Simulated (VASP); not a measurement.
SrTe (rock salt), at 1.04 of the tabulated volume:

```
SrTe
1.0
    0.00000     3.37382     3.37382
    3.37382     0.00000     3.37382
    3.37382     3.37382     0.00000
Sr Te
1 1
Direct
  0.00000   0.00000   0.00000
  0.50000   0.50000   0.50000
```

The lowest empty band near X, direction across the valley's axis, from mBJ (TB09) with spin-orbit coupling in VASP (PAW); its two spin partners are averaged. The gap over the points computed is 2.21 eV, and the next band on that side lies 2.02 eV away at the edge.

Settings: 400 eV cut-off, 8×8×8 Γ-centred mesh, Gaussian smearing of 0.050 eV, potentials Sr_sv Te.

| distance from the edge in k (1/Å) | distance in energy (meV) |
|---|---|
| 0.018 | 4.1 |
| 0.025 | 7.9 |
| 0.035 | 15.4 |
| 0.050 | 31.3 |
| 0.070 | 60.9 |

Question: Fit a parabola, E = ħ²k²/2m* (ħ²/2m0 = 3.810 eV Å²), and predict the row at 0.095 1/Å.

Answer: The electron mass is m* = 0.306 m0, and so 112.4 meV. The run gave 111.1 meV, -1.3 meV from the fit, since the band rises more slowly than a parabola farther from the edge.

Left out are points under 3 meV from the edge, since the levels carry 0.1 meV, and points farther than half the way to the next band.

The compound is SrTe in the rock salt structure. The cell was not relaxed at this level.
